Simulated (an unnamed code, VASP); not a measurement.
# TiO2 in two plane-wave programs, part 3 of 3

Wanted: the spread between two codes on one cell, functional and k mesh. The cell is taken from a series of runs on this material, whose earlier steps may have relaxed, scaled, displaced or heated it; both programs get it as it stands.

VASP 6.6.1 and the unnamed code.

So far: VASP: zone-centre phonons, PBE, pair 1; the unnamed code: zone-centre phonons, PBE, pair 1; Side by side; the unnamed code: zone-centre phonons, PBE, pair 2; VASP: zone-centre phonons, PBE, pair 2; Comparison.

### Step 8. VASP: zone-centre phonons, PBE, pair 3

Level of this step: PBE, no spin polarisation; plane waves and PAW (Ti_sv, O) (VASP).

Second derivatives magnify differences that forces hide, and they need a tight electronic threshold.

INCAR reads:

```
SYSTEM = TiO2
PREC = Accurate
ENCUT = 600
EDIFF = 1E-08
NELM = 120
ISMEAR = 0
SIGMA = 0.01
LREAL = .FALSE.
ALGO = Normal
GGA = PE
NBANDS = 18
LASPH = .TRUE.
LORBIT = 11
LWAVE = .FALSE.
LCHARG = .FALSE.
ISIF = 2
IBRION = 8
GGA_COMPAT = .FALSE.
EFERMI = MIDGAP
NELMDL = -8
KPAR = 2
```

POSCAR reads:

```
TiO2
1.0
    2.9593800298      0.0000000000      0.0000000000
   -1.4796900149      2.5887861468      0.0000000000
    0.0000000000      0.0000000000     28.3080000000
Ti O
1 2
Direct
    0.0000000000      0.0000000000      0.3532570298
    0.3331478026      0.6662956053      0.3875669871
    0.6668521974      0.3337043947      0.3189470725
```

KPOINTS reads:

```
Automatic mesh
0
Gamma
9 9 1
0 0 0
```

The projector-augmented-wave data sets are Ti_sv and O (PBE family, release 64).

Started as:

```bash
$ mpirun -np 2 vasp_std
```

Numbers of over 12 decimals in the logs are rounded to 6 here.

Output:

```text
[... set-up lines as in an earlier step ...]
 entering main loop
       N       E                     dE             d eps       ncg     rms          rms(c)
DAV:   1     0.239241699134E+03    0.23924E+03   -0.12241E+04  1100   0.117E+03
DAV:   2     0.389333626506E+01   -0.23535E+03   -0.22658E+03  1228   0.302E+02
DAV:   3    -0.333057030928E+02   -0.37199E+02   -0.37054E+02  1372   0.124E+02
DAV:   4    -0.347315587271E+02   -0.14259E+01   -0.14240E+01  1268   0.239E+01
[...]
DAV:  29    -0.264954775147E+02   -0.45581E-07   -0.20093E-10   718   0.181E-04    0.831E-05
DAV:  30    -0.264954775252E+02   -0.10520E-07    0.59794E-11   720   0.133E-04    0.103E-05
DAV:  31    -0.264954775299E+02   -0.46880E-08    0.19832E-10   588   0.528E-05
   1 F= -.26495478E+02 E0= -.26495478E+02  d E =0.000000E+00
 Linear response reoptimize wavefunctions to high precision
DAV:   1    -0.264954775340E+02   -0.40882E-08    0.21826E-10   740   0.281E-05
DAV:   2    -0.264954775340E+02    0.27285E-10    0.23248E-10   600   0.883E-06
 Linear response DOF=           6
 Linear response progress:
[...]
RMM:  17    -0.360767588439E+00    0.33214E-07   -0.44674E-08  2290   0.111E-04    0.105E-06
RMM:  18    -0.360767570905E+00    0.17534E-07   -0.10560E-07  2316   0.692E-05    0.118E-06
RMM:  19    -0.360767568269E+00    0.26361E-08   -0.78623E-09  2209   0.428E-05    0.571E-07
 first order change of Fermi-energy   0.39518E+00
 force on displaced ion       2 direction 2 :  -0.000  -7.289   0.220
 Linear response progress:
  Degree of freedom:   6/  6
       N       E                     dE             d eps       ncg     rms          rms(c)
RMM:   1    -0.418535204374E+00   -0.41854E+00    0.13835E-01  2011   0.387E+00
RMM:   2    -0.401851790175E+00    0.16683E-01   -0.14807E-02  1756   0.894E-01    0.273E-01
RMM:   3    -0.402935509092E+00   -0.10837E-02   -0.25912E-03  1821   0.302E-01    0.148E-01
RMM:   4    -0.404076252474E+00   -0.11407E-02   -0.14189E-03  1753   0.237E-01    0.681E-02
[...]
RMM:  27    -0.403855148664E+00    0.59246E-09    0.24920E-07  2030   0.168E-05    0.142E-07
RMM:  28    -0.403855148518E+00    0.14599E-09    0.34197E-07  1884   0.163E-05    0.142E-07
RMM:  29    -0.403855148427E+00    0.91353E-10    0.23282E-07  1863   0.160E-05    0.945E-08
 first order change of Fermi-energy  -0.19905E+01
 force on displaced ion       2 direction 3 :  -0.000   0.225 -16.869
 Linear response finished
```

From OUTCAR (step 8):

```text
  Total        0.9516314      0.3309036      0.0211081      0.0000000     -0.0042961      0.0000000
  in kB        7.0302900      2.4445898      0.1559388      0.0000000     -0.0317381      0.0000000
  external PRESSURE =       3.2102729 kB  Pullay stress =       0.0000000 kB

 POSITION                                       TOTAL-FORCE (eV/Angst)
 -----------------------------------------------------------------------------------
      0.00000      0.00000     10.00000         0.000000      0.000000      0.000000
     -0.00000      1.72490     10.97125         0.000000     -0.002199      0.054755
      1.47969      0.86389      9.02875         0.000000      0.002199     -0.054755
 -----------------------------------------------------------------------------------
    total drift:                               -0.000000     -0.000000      0.000047

[... 1 part as in an earlier step ...]

[... 1 further part left out ...]
```

### Step 9. The unnamed code: zone-centre phonons, PBE, pair 3

The same cell, functional and mesh now go to the unnamed code, which takes its cutoff from its data sets.

The cell is taken from a series of runs on this material, whose earlier steps may have relaxed, scaled, displaced or heated it; both programs get it as it stands.

input.yaml reads:

```yaml
crystal:
  lattice:
    - [2.9593800298, 0.0, 0.0]
    - [-1.4796900149, 2.5887861468, 0.0]
    - [0.0, 0.0, 28.308]
  atoms:
    - { symbol: Ti, position: [0.0, 0.0, 0.3532570298] }
    - { symbol: O, position: [0.3331478027, 0.6662956053, 0.3875669871] }
    - { symbol: O, position: [0.6668521973, 0.3337043947, 0.3189470725] }
  periodic: [true, true, false]
kpoints:
  mp_grid: { grid: [9, 9, 1] }
hamiltonian:
  xc: pbe
  pseudopotentials: { kind: paw, paw: { folder: soft_1 } }
scf:
  occupations: { method: fixed }
output:
  eigenvalues: true
phonons:
  method: dfpt
```

Started as:

```bash
$ dft run input.yaml --threads 4 --pin off --max-ram 16384MiB --backend cpu --events-out ev --progress --plain --runs-dir out
```

Output:

```text
[...]
Crystal: 3 atoms, lattice volume = 216.873 Å³
Basis set: ecut = 420 eV, 4151 PW (Γ), exchange–correlation on 40×40×384 points (8 copies of the dense FFT grid, shifted against one another)
Bands: 16, of which v1, the nominal top of the filled ones, is band 12 counted from 1 (11 counted from 0)
Symmetry: 4 space group operations
[...]
k-point 2: bands = [... 8 lower, -11.4139, -10.1964, -9.1715, -8.3933, -5.2460, -4.8092, -4.0771, -2.3194]
  k-point 24: bands = [... 8 lower, -10.8590, -10.1622, -10.0699, -8.6566, -4.9502, -4.4925, -4.4055, -2.0553]
[...]
ASR residual: 1.104e-4 → 0.000e0 eV/Å²; symmetrization residual: 4.385e-6 eV/Å²
[...]
ASR residual per site (eV/Å²): 1.03e-4 1.10e-4 1.07e-4
  Γ frequencies (cm⁻¹): 0.00 0.00 0.00 123.73 144.52 480.06 486.71 582.02 624.61
[...]
[key lines of the parts left out:]
SCF converged after 15 iterations
Free energy (F): -3638.321754 eV
Fermi energy:    -8.371104 eV
```

It took 23 s on 4 threads of Arm Neoverse V1, shared host; peak memory 0.71 GiB.

### Step 10. Comparison

Compared:

```csv
quantity,unnamed code,VASP,difference
optical mode 1 (cm⁻¹),123.7,145.7,-15.06 %
optical mode 2 (cm⁻¹),144.5,162.5,-11.08 %
optical mode 3 (cm⁻¹),480.1,484.6,-0.93 %
optical mode 4 (cm⁻¹),486.7,490.9,-0.85 %
optical mode 5 (cm⁻¹),582.0,583.5,-0.25 %
optical mode 6 (cm⁻¹),624.6,623.5,+0.18 %
```

Modes are paired by rising frequency, not by their patterns, so a pair may set unlike modes beside each other; they are those without the splitting of longitudinal modes. Where the cell holds vacuum, a pressure given here is an average over it and none of the material.

### Step 11. Results

```
r.m.s. difference of the optical zone-centre modes, each program's sorted by frequency (zone-centre phonons, PBE, pair 1) : 10 cm⁻¹
difference in optical mode 1 (zone-centre phonons, PBE, pair 1)                                                           : -12.7 %
r.m.s. difference of the optical zone-centre modes, each program's sorted by frequency (zone-centre phonons, PBE, pair 2) : 10 cm⁻¹
difference in optical mode 1 (zone-centre phonons, PBE, pair 2)                                                           : -12.4 %
r.m.s. difference of the optical zone-centre modes, each program's sorted by frequency (zone-centre phonons, PBE, pair 3) : 12 cm⁻¹
difference in optical mode 1 (zone-centre phonons, PBE, pair 3)                                                           : -15.1 %
```

The r.m.s. difference of the optical zone-centre modes, each program's sorted by frequency is 10 cm⁻¹ (zone-centre phonons, PBE, pair 1). Among the rows given in per cent, the largest difference of the zone-centre phonons, PBE, pair 1 pair is in optical mode 1, -12.7 %. What causes the difference of the zone-centre phonons, PBE, pair 1 pair stays open here. Among the rows given in per cent, the largest difference of the zone-centre phonons, PBE, pair 2 pair is in optical mode 1, -12.4 %. What causes the difference of the zone-centre phonons, PBE, pair 2 pair stays open here. Among the rows given in per cent, the largest difference of the zone-centre phonons, PBE, pair 3 pair is in optical mode 1, -15.1 %. 2 further pairs of this series are not shown here. How closely two codes agree says nothing of how well the functional describes the real material.

[Lines on the potential files, build, host, timing and source positions are cut from VASP's logs without a mark.]

[Logs are printed without paths, hosts, clocks, repeated set-up lines and the standing remarks that a program may print on its own settings, such as how far it seeks lower states.]

[Hosts, paths, dates, database ids (printed as entryN), source tags and the programs' standing remarks are cut or masked in the printed files.]

[VASP runs that did not converge can be left out without a line of their own.]
